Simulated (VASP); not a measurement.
# Ni3Pb2Se2: phonons from a supercell, part 3 of 4

Aim: the phonon dispersion and thermal properties of Ni3Pb2Se2. The start is a cell from a database of measured crystal structures.

VASP 6.6.1; PBEsol, spin-polarised from a ferromagnetic start; plane waves and PAW (Pb, Se, Ni).

So far. Step 2 (Relax the host): The run ended after 6 ionic steps, 0.027 eV below its first step, once forces and stress met EDIFFG = -0.02. Step 3 (Tight relaxation): The run ended after 5 ionic steps, 0.000 eV below its first step, once forces and stress met EDIFFG = -0.002.

### Step 4. Force constants in the supercell

System of this step: Ni3Pb2Se2. It takes space group R-3m (No. 166, trigonal). Conventional cell: a = 5.558 Å, b = 5.558 Å, c = 14.228 Å, α = 90.00°, β = 90.00°, γ = 120.00°. Nearest to Pb lie 6 Ni at 2.86 Å and 6 Se at 3.29 Å. Pb has 6 Ni at 2.78 Å and 2 Se at 3.12 Å nearest. Se has 3 Ni at 2.28 Å and 4 Pb at 3.12 to 3.29 Å nearest. Nearest to Ni lie 2 Se at 2.28 Å. Farther neighbours and most contacts between anions are not listed.

Each independent atom is moved by 0.015 Å both ways; the forces give the force constants out to half the supercell.

Contents of INCAR:

```
SYSTEM = Ni3Pb2Se2
PREC = Accurate
ENCUT = 350
EDIFF = 1E-07
NELM = 120
ISMEAR = 1
SIGMA = 0.2
LREAL = .FALSE.
ALGO = Fast
GGA = PS
ISPIN = 2
MAGMOM = 0 0 0 0 0 0 0 0 0 0 0 0 0 0 0 0 1 1 1 1 1 1 1 1 1 1 1 1
LMAXMIX = 4
LWAVE = .FALSE.
LCHARG = .FALSE.
KPAR = 4
IBRION = 6
NSW = 1
NFREE = 2
POTIM = 0.015
ISIF = 0
ADDGRID = .TRUE.
```

Contents of POSCAR:

```
Ni3Pb2Se2
1.0
   -5.5575658740     -3.2086621534      4.7425777773
    5.5575658740     -3.2086621534      4.7425777773
    0.0000000000      6.4173243066      4.7425777773
Pb Se Ni
8 8 12
Direct
    0.0000000000      0.0000000000      0.0000000000
    0.5000000000      0.5000000000      0.0000000000
    0.5000000000      0.0000000000      0.5000000000
    0.0000000000      0.5000000000      0.5000000000
    0.5000000000      0.5000000000      0.5000000000
    0.0000000000      0.0000000000      0.5000000000
    0.0000000000      0.5000000000      0.0000000000
    0.5000000000      0.0000000000      0.0000000000
    0.7191326375      0.7191326375      0.7191326375
    0.2191326375      0.2191326375      0.7191326375
    0.2191326375      0.7191326375      0.2191326375
    0.7191326375      0.2191326375      0.2191326375
    0.2808673625      0.2808673625      0.2808673625
    0.7808673625      0.7808673625      0.2808673625
    0.7808673625      0.2808673625      0.7808673625
    0.2808673625      0.7808673625      0.7808673625
    0.2500000000      0.0000000000      0.2500000000
    0.7500000000      0.5000000000      0.2500000000
    0.7500000000      0.0000000000      0.7500000000
    0.2500000000      0.5000000000      0.7500000000
    0.0000000000      0.2500000000      0.2500000000
    0.5000000000      0.7500000000      0.2500000000
    0.5000000000      0.2500000000      0.7500000000
    0.0000000000      0.7500000000      0.7500000000
    0.2500000000      0.2500000000      0.0000000000
    0.7500000000      0.7500000000      0.0000000000
    0.7500000000      0.2500000000      0.5000000000
    0.2500000000      0.7500000000      0.5000000000
```

Contents of KPOINTS:

```
Automatic mesh
0
Gamma
4 4 4
0 0 0
```

The projector-augmented-wave data sets are Pb, Se and Ni (PBE family, release 64).

Command:

```
$ mpirun -np 4 vasp_std
```

Output:

```text
[banner, memory and clock lines left out]
running    4 mpi-ranks, on    1 nodes
 distrk:  each k-point on    1 cores,    4 groups
 distr:  one band on    1 cores,    1 groups

 POSCAR found type information on POSCAR PbSeNi
 POSCAR found :  3 types and      28 ions
|                                                                             |
|               ----> ADVICE to this user running VASP <----                  |
|                                                                             |
|     You have a (more or less) 'large supercell' and for larger cells it     |
|     might be more efficient to use real-space projection operators.         |
|     Therefore, try LREAL= Auto in the INCAR file.                           |
|     Mind: For very accurate calculation, you might also keep the            |
|     reciprocal projection scheme (i.e. LREAL=.FALSE.).                      |
|                                                                             |

 [... a notice as in an earlier step ...]

 LDA part: xc-table for (Slater+PW92), standard interpolation
 POSCAR, INCAR and KPOINTS ok, starting setup
 FFT: planning ... GRIDC
 FFT: planning ... GRID_SOFT
 FFT: planning ... GRID
 WAVECAR not read
 entering main loop
       N       E                     dE             d eps       ncg     rms          rms(c)
DAV:   1     0.135209377873E+04    0.13521E+04   -0.62304E+04  6552   0.120E+03
DAV:   2     0.311308491613E+02   -0.13210E+04   -0.12700E+04  6594   0.326E+02
DAV:   3    -0.140356344646E+03   -0.17149E+03   -0.16010E+03  7332   0.131E+02
DAV:   4    -0.152492322537E+03   -0.12136E+02   -0.11848E+02  7720   0.334E+01
DAV:   5    -0.152897263771E+03   -0.40494E+00   -0.40244E+00  7872   0.621E+00    0.428E+01
RMM:   6    -0.170563814146E+03   -0.17667E+02   -0.20820E+02  6552   0.671E+01    0.511E+01
RMM:   7    -0.144410361520E+03    0.26153E+02   -0.68145E+01  6552   0.417E+01    0.133E+01
RMM:   8    -0.144401194594E+03    0.91669E-02   -0.65266E+00  6552   0.665E+00    0.844E+00
RMM:   9    -0.144074031928E+03    0.32716E+00   -0.22860E+00  6553   0.742E+00    0.202E+00
RMM:  10    -0.144096422180E+03   -0.22390E-01   -0.26214E-01  6934   0.161E+00    0.171E+00
RMM:  11    -0.144097625853E+03   -0.12037E-02   -0.50168E-02  6942   0.514E-01    0.134E+00
RMM:  12    -0.144096547095E+03    0.10788E-02   -0.16584E-02  6581   0.425E-01    0.534E-01
RMM:  13    -0.144096364053E+03    0.18304E-03   -0.44012E-03  6823   0.281E-01    0.811E-02
RMM:  14    -0.144096376197E+03   -0.12144E-04   -0.16007E-03  7608   0.897E-02    0.707E-02
RMM:  15    -0.144096371674E+03    0.45234E-05   -0.29287E-04  7727   0.403E-02    0.303E-02
RMM:  16    -0.144096370671E+03    0.10032E-05   -0.44068E-05  7735   0.202E-02    0.142E-02
RMM:  17    -0.144096371832E+03   -0.11614E-05   -0.10410E-05  8156   0.743E-03    0.732E-03
RMM:  18    -0.144096372807E+03   -0.97509E-06   -0.20709E-06  7149   0.399E-03    0.315E-03
RMM:  19    -0.144096372926E+03   -0.11892E-06   -0.45801E-07  4954   0.201E-03    0.233E-03
RMM:  20    -0.144096372842E+03    0.84476E-07   -0.10617E-07  3890   0.118E-03
   1 F= -.14409637E+03 E0= -.14409148E+03  d E =-.146849E-01  mag=     0.0003
 Found     8 degrees of freedom:
 Finite differences POTIM= 0.01500 DOF=   8
 bond charge predicted
       N       E                     dE             d eps       ncg     rms          rms(c)
DAV:   1    -0.144095863210E+03    0.50972E-03   -0.34252E-02 12762   0.385E-01    0.703E-02
RMM:   2    -0.144096012975E+03   -0.14977E-03   -0.14469E-03 12096   0.137E-01    0.862E-02
RMM:   3    -0.144096016476E+03   -0.35004E-05   -0.33719E-04 12111   0.705E-02    0.654E-02
RMM:   4    -0.144096015330E+03    0.11459E-05   -0.87692E-05 12228   0.357E-02    0.460E-02
RMM:   5    -0.144096006624E+03    0.87054E-05   -0.43751E-05 12112   0.291E-02    0.268E-02
RMM:   6    -0.144096005508E+03    0.11166E-05   -0.11818E-05 12574   0.121E-02    0.323E-03
RMM:   7    -0.144096006061E+03   -0.55328E-06   -0.40377E-06 12891   0.610E-03    0.713E-03
RMM:   8    -0.144096005749E+03    0.31172E-06   -0.12774E-06 11308   0.461E-03    0.277E-03
RMM:   9    -0.144096005743E+03    0.59554E-08   -0.55055E-07  9996   0.226E-03
   2 F= -.14409601E+03 E0= -.14409111E+03  d E =-.146821E-01  mag=     0.0000
[... from here on, the cycles between the ionic steps are left out ...]
   3 F= -.14409601E+03 E0= -.14409111E+03  d E =-.146800E-01  mag=     0.0000
   4 F= -.14409585E+03 E0= -.14409096E+03  d E =-.146662E-01  mag=     0.0000
   5 F= -.14409585E+03 E0= -.14409096E+03  d E =-.146654E-01  mag=    -0.0000
   6 F= -.14409573E+03 E0= -.14409084E+03  d E =-.146806E-01  mag=     0.0000
   7 F= -.14409573E+03 E0= -.14409084E+03  d E =-.146787E-01  mag=     0.0000
   8 F= -.14409605E+03 E0= -.14409115E+03  d E =-.146838E-01  mag=     0.0000
   9 F= -.14409605E+03 E0= -.14409115E+03  d E =-.146843E-01  mag=     0.0000
  10 F= -.14409547E+03 E0= -.14409058E+03  d E =-.146784E-01  mag=     0.0000
  11 F= -.14409547E+03 E0= -.14409058E+03  d E =-.146764E-01  mag=    -0.0000
  12 F= -.14409493E+03 E0= -.14409025E+03  d E =-.140497E-01  mag=     0.0000
  13 F= -.14409487E+03 E0= -.14408977E+03  d E =-.153083E-01  mag=    -0.0000
  14 F= -.14409558E+03 E0= -.14409069E+03  d E =-.146866E-01  mag=    -0.0000
  15 F= -.14409558E+03 E0= -.14409069E+03  d E =-.146870E-01  mag=    -0.0000
  16 F= -.14409560E+03 E0= -.14409071E+03  d E =-.146737E-01  mag=     0.0000
 Finite differences progress:
  Degree of freedom:   8/  8
  Displacement:        1/  2
  Total:              15/ 16
 bond charge predicted
       N       E                     dE             d eps       ncg     rms          rms(c)
DAV:   1    -0.144094250421E+03    0.13490E-02   -0.31632E+00 12096   0.440E+00    0.261E-01
RMM:   2    -0.144095935426E+03   -0.16850E-02   -0.17162E-02 12096   0.558E-01    0.326E-01
RMM:   3    -0.144095840092E+03    0.95334E-04   -0.49490E-03 12120   0.301E-01    0.216E-01
RMM:   4    -0.144095845652E+03   -0.55595E-05   -0.16262E-03 12116   0.169E-01    0.190E-01
RMM:   5    -0.144095659704E+03    0.18595E-03   -0.83965E-04 12125   0.133E-01    0.101E-01
RMM:   6    -0.144095640861E+03    0.18843E-04   -0.35938E-04 12114   0.815E-02    0.743E-02
RMM:   7    -0.144095627879E+03    0.12982E-04   -0.17446E-04 12105   0.595E-02    0.667E-02
RMM:   8    -0.144095598674E+03    0.29205E-04   -0.79180E-05 12111   0.397E-02    0.194E-02
RMM:   9    -0.144095601215E+03   -0.25410E-05   -0.27921E-05 12671   0.180E-02    0.205E-02
RMM:  10    -0.144095598904E+03    0.23109E-05   -0.91922E-06 12090   0.127E-02    0.504E-03
RMM:  11    -0.144095599663E+03   -0.75934E-06   -0.48375E-06 13043   0.602E-03    0.880E-03
RMM:  12    -0.144095599233E+03    0.43006E-06   -0.10580E-06 10709   0.408E-03    0.199E-03
RMM:  13    -0.144095599286E+03   -0.52976E-07   -0.49581E-07  9483   0.189E-03
  17 F= -.14409560E+03 E0= -.14409071E+03  d E =-.146735E-01  mag=     0.0000
 Finite differences progress:
  Degree of freedom:   8/  8
  Displacement:        2/  2
  Total:              16/ 16
```

Elapsed: 1.8 h, on 4 MPI ranks of AMD EPYC 9R14 (Zen 4), shared host; peak memory 12 GiB; 7.3 h of CPU time.

OUTCAR, selected parts (step 4):

```text
  LATTYP: Found a trigonal (rhomboedric) cell.
 ALAT       =     7.9796049546
 COS(alpha) =     0.0298554434

The static configuration has the point symmetry D_3d.

 Found     13 irreducible k-points:

   k-points           NKPTS =     13   k-points in BZ     NKDIM =     13   number of bands    NBANDS=    126

   dimension x,y,z NGX =    50 NGY =   50 NGZ =   50
   dimension x,y,z NGXF=   100 NGYF=  100 NGZF=  100

   ENCUT  =  350.0 eV  25.72 Ry    5.07 a.u.  12.17 12.17 12.17*2*pi/ulx,y,z

   NELECT =     200.0000    total number of electrons

 E-fermi :   6.6302

 spin component 1
 k-point     1 :       0.0000    0.0000    0.0000
  band No.  band energies     occupation
    ...
     99       6.3731      1.03494
    100       6.3758      1.03514
    101       6.4250      1.02759
    102       6.4379      1.02061
    103       6.4379      1.02061
    104       7.2177     -0.00013
    105       7.2206     -0.00012
    106       7.2235     -0.00011
    107       8.4651     -0.00000
    108       8.4652     -0.00000
    ...

 k-point     2 :       0.2500    0.0000    0.0000
  band No.  band energies     occupation
    ...
     97       6.2398      1.00932
     98       6.4074      1.03327
     99       6.4081      1.03311
    100       6.5415      0.83749
    101       6.5594      0.77946
    102       6.6519      0.40842
    103       6.7171      0.16782
    104       7.4565     -0.00000
    105       7.6036     -0.00000
    106       7.6066     -0.00000
    ...

 k-point     3 :       0.5000    0.0000    0.0000
  band No.  band energies     occupation
    ...
     94       6.1638      1.00237
     95       6.2765      1.01567
     96       6.2786      1.01611
     97       6.3948      1.03508
     98       6.3965      1.03493
     99       6.6475      0.42699
    100       6.6503      0.41516
    101       7.3421     -0.00000
    102       7.3466     -0.00000
    103       7.4125     -0.00000
    ...

 k-point     4 :       0.2500    0.2500    0.0000
  band No.  band energies     occupation
    ...
     97       6.2605      1.01264
     98       6.2624      1.01298
     99       6.3978      1.03479
    100       6.5121      0.91555
    101       6.5924      0.65680
    102       7.0917     -0.00262
    103       7.1666     -0.00049
    104       7.7655     -0.00000
    105       7.7697     -0.00000
    106       7.9021     -0.00000
    ...

  energy-cutoff  :      350.00
  volume of cell :      507.43
      direct lattice vectors                 reciprocal lattice vectors
    -5.557565874 -3.208662153  4.742577777    -0.089967445 -0.051942728  0.070285264
     5.557565874 -3.208662153  4.742577777     0.089967445 -0.051942728  0.070285264
     0.000000000  6.417324307  4.742577777     0.000000000  0.103885457  0.070285264

 POSITION                                       TOTAL-FORCE (eV/Angst)
 -----------------------------------------------------------------------------------
      0.00000      0.00000      0.00000         0.002090     -0.001206     -0.006111
      0.00000     -3.20866      4.74258        -0.000364      0.000250     -0.000145
     -2.77878      1.60433      4.74258         0.001914     -0.001105     -0.005574
      2.77878      1.60433      4.74258        -0.000399      0.000190     -0.000145
      0.00000     -0.00000      7.11387         0.000153     -0.000089      0.000306
      0.00000      3.20866      2.37129         0.001048     -0.000672     -0.001339
      2.77878     -1.60433      2.37129         0.000088     -0.000051      0.000379
     -2.77878     -1.60433      2.37129         0.001106     -0.000572     -0.001339
      0.00000     -0.00000     10.23163         0.002518     -0.001454      0.001170
      0.00000      3.20866      5.48905        -0.000193     -0.000799      0.001792
      2.77878     -1.60433      5.48905        -0.041216      0.023796     -0.043676
     -2.77878     -1.60433      5.48905         0.000595      0.000567      0.001792
      0.00000     -0.00000      3.99611        -0.038762      0.022379     -0.046009
      0.00000     -3.20866      8.73868         0.000588      0.000568     -0.002965
     -2.77878      1.60433      8.73868         0.002579     -0.001489     -0.003495
      2.77878      1.60433      8.73868        -0.000198     -0.000793     -0.002965
     -1.38939      0.80217      2.35629         0.072502     -0.041859      0.101325
     -1.38939     -2.40650      7.11387        -0.000172      0.000516     -0.000580
     -4.16817      2.40650      7.11387        -0.001083      0.000625      0.000481
      1.38939      2.40650      7.11387        -0.000533     -0.000109     -0.000580
      1.38939      0.80217      2.37129        -0.000947     -0.000298      0.000886
      1.38939     -2.40650      7.11387        -0.000865     -0.000283      0.000894
     -1.38939      2.40650      7.11387         0.000072      0.000163      0.001063
      4.16817      2.40650      7.11387         0.000084      0.000161      0.000996
      0.00000     -1.60433      2.37129        -0.000215      0.000970      0.000886
      0.00000     -4.81299      7.11387        -0.000098     -0.000153      0.000996
     -2.77878     -0.00000      7.11387        -0.000105     -0.000144      0.001063
      2.77878     -0.00000      7.11387        -0.000187      0.000891      0.000894
[...]
2.778783 -1.604331  2.371289     0.000000    0.000000    0.000000
     -2.778783 -1.604331  2.371289    -0.000000    0.000000    0.000000
      0.000000 -0.000000 10.231627     0.000000   -0.071187    0.196468
      0.000000  3.208662  5.489050    -0.000000   -0.071184    0.196480
      2.778783 -1.604331  5.489050     0.000002    0.071186   -0.196474
     -2.778783 -1.604331  5.489050    -0.000002    0.071186   -0.196474
      0.000000 -0.000000  3.996106    -0.000000    0.071187   -0.196468
      0.000000 -3.208662  8.738684    -0.000000    0.071184   -0.196480
     -2.778783  1.604331  8.738684    -0.000002   -0.071186    0.196474
      2.778783  1.604331  8.738684     0.000002   -0.071186    0.196474
     -1.389391  0.802166  2.371289     0.191239   -0.104801    0.183773
     -1.389391 -2.406497  7.113867     0.191244   -0.104805    0.183779
     -4.168174  2.406497  7.113867    -0.191239    0.104801   -0.183773
      1.389391  2.406497  7.113867    -0.191244    0.104805   -0.183779
      1.389391  0.802166  2.371289    -0.191239   -0.104801    0.183773
      1.389391 -2.406497  7.113867    -0.191244   -0.104805    0.183779
     -1.389391  2.406497  7.113867     0.191244    0.104805   -0.183779
      4.168174  2.406497  7.113867     0.191239    0.104801   -0.183773
      0.000000 -1.604331  2.371289     0.000000   -0.000006   -0.000005
      0.000000 -4.812993  7.113867    -0.000000    0.000006    0.000005
     -2.778783 -0.000000  7.113867    -0.000000   -0.000000   -0.000000
      2.778783 -0.000000  7.113867     0.000000    0.000000    0.000000

   3 f  =    9.153581 THz    57.513647 2PiTHz  305.330605 cm-1    37.856153 meV
             X         Y         Z           dx          dy          dz
      0.000000  0.000000  0.000000     0.000000    0.000000    0.000000
      0.000000 -3.208662  4.742578     0.000000    0.000000    0.000000
     -2.778783  1.604331  4.742578    -0.000000    0.000000    0.000000
      2.778783  1.604331  4.742578    -0.000000    0.000000    0.000000
      0.000000 -0.000000  7.113867    -0.000000    0.000000   -0.000000
      0.000000  3.208662  2.371289    -0.000000    0.000000   -0.000000
      2.778783 -1.604331  2.371289    -0.000000    0.000000   -0.000000
     -2.778783 -1.604331  2.371289     0.000000   -0.000000   -0.000000
      0.000000 -0.000000 10.231627     0.087184   -0.000000   -0.000000
      0.000000  3.208662  5.489050    -0.087184    0.000000    0.000000
      2.778783 -1.604331  5.489050     0.000000   -0.050336   -0.277857
     -2.778783 -1.604331  5.489050    -0.000000    0.050336    0.277857
      0.000000 -0.000000  3.996106    -0.087184    0.000000    0.000000
      0.000000 -3.208662  8.738684     0.087184   -0.000000   -0.000000
     -2.778783  1.604331  8.738684    -0.000000    0.050336    0.277857
      2.778783  1.604331  8.738684     0.000000   -0.050336   -0.277857
     -1.389391  0.802166  2.371289     0.131793   -0.080058    0.129949
     -1.389391 -2.406497  7.113867    -0.131793    0.080058   -0.129949
     -4.168174  2.406497  7.113867    -0.131793    0.080058   -0.129949
      1.389391  2.406497  7.113867     0.131793   -0.080058    0.129949
      1.389391  0.802166  2.371289     0.131793    0.080058   -0.129949
      1.389391 -2.406497  7.113867    -0.131793   -0.080058    0.129949
     -1.389391  2.406497  7.113867     0.131793    0.080058   -0.129949
      4.168174  2.406497  7.113867    -0.131793   -0.080058    0.129949
      0.000000 -1.604331  2.371289    -0.006871   -0.000000   -0.000000
      0.000000 -4.812993  7.113867     0.006871    0.000000    0.000000
     -2.778783 -0.000000  7.113867    -0.000000   -0.308329   -0.259898
      2.778783 -0.000000  7.113867     0.000000    0.308329    0.259898

   4 f  =    9.153581 THz    57.513647 2PiTHz  305.330605 cm-1    37.856153 meV
             X         Y         Z           dx          dy          dz
      0.000000  0.000000  0.000000    -0.000000    0.000000    0.000000
      0.000000 -3.208662  4.742578     0.000000    0.000000    0.000000
     -2.778783  1.604331  4.742578     0.000000   -0.000000    0.000000
      2.778783  1.604331  4.742578     0.000000   -0.000000    0.000000
      0.000000 -0.000000  7.113867    -0.000000   -0.000000    0.000000
      0.000000  3.208662  2.371289     0.000000   -0.000000   -0.000000
      2.778783 -1.604331  2.371289     0.000000    0.000000    0.000000
     -2.778783 -1.604331  2.371289     0.000000    0.000000   -0.000000
      0.000000 -0.000000 10.231627    -0.000000   -0.050334   -0.277861
      0.000000  3.208662  5.489050     0.000000    0.050337    0.277852
      2.778783 -1.604331  5.489050     0.087184   -0.000002    0.000004
     -2.778783 -1.604331  5.489050    -0.087184   -0.000002    0.000004
      0.000000 -0.000000  3.996106     0.000000    0.050334    0.277861
      0.000000 -3.208662  8.738684    -0.000000   -0.050337   -0.277852
     -2.778783  1.604331  8.738684    -0.087184    0.000002   -0.000004
      2.778783  1.604331  8.738684     0.087184    0.000002   -0.000004
     -1.389391  0.802166  2.371289    -0.131797    0.080060   -0.129953
     -1.389391 -2.406497  7.113867     0.131788   -0.080055    0.129945
     -4.168174  2.406497  7.113867     0.131797   -0.080060    0.129953
      1.389391  2.406497  7.113867    -0.131788    0.080055   -0.129945
      1.389391  0.802166  2.371289     0.131797    0.080060   -0.129953
    [... 2484 further lines ...]
      0.000000 -4.812993  7.113867    -0.137828   -0.026233    0.000048
     -2.778783 -0.000000  7.113867    -0.137828   -0.026233    0.000048
      2.778783 -0.000000  7.113867    -0.137828   -0.026233    0.000048

 ELASTIC MODULI CONTR FROM IONIC RELAXATION (kBar)
 Direction    XX          YY          ZZ          XY          YZ          ZX
 --------------------------------------------------------------------------------
 XX           0.0000      0.0000      0.0000      0.0000      0.0000      0.0000
 YY           0.0000      0.0000      0.0000      0.0000      0.0000      0.0000
 ZZ           0.0000      0.0000      0.0000      0.0000      0.0000      0.0000
 XY           0.0000      0.0000      0.0000      0.0000      0.0000      0.0000
 YZ           0.0000      0.0000      0.0000      0.0000      0.0000      0.0000
 ZX           0.0000      0.0000      0.0000      0.0000      0.0000      0.0000
 --------------------------------------------------------------------------------

[... 1 part as in an earlier step ...]

[... 6 further parts left out ...]
```

The magnetic state follows from one typed start and may not be the lowest. The last energy, forces, stress and levels in OUTCAR belong to the last displaced cell, not to the cell of POSCAR.

Numbers from this step:

| Quantity | Value |
| --- | --- |
| electrons | 200 |
| lowest frequency | -4.18e-6 cm⁻¹ |
| highest frequency | 323.1 cm⁻¹ |
| dynamically stable | yes |
| zero point energy | 24.19 meV/atom |
| heat capacity 300 | 23.91 J/K/mol of atoms |
| entropy 300 | 41.39 J/K/mol of atoms |

(Continued in part 4 of 4.)

[Lines on the potential files, build, host, timing and source positions are cut from VASP's logs without a mark.]

[Logs are printed without paths, hosts, clocks, repeated set-up lines and the standing remarks that a program may print on its own settings, such as how far it seeks lower states.]

[Hosts, paths, dates, database ids (printed as entryN), source tags and the programs' standing remarks are cut or masked in the printed files.]

[Runs that stopped without an error message from VASP are left out.]
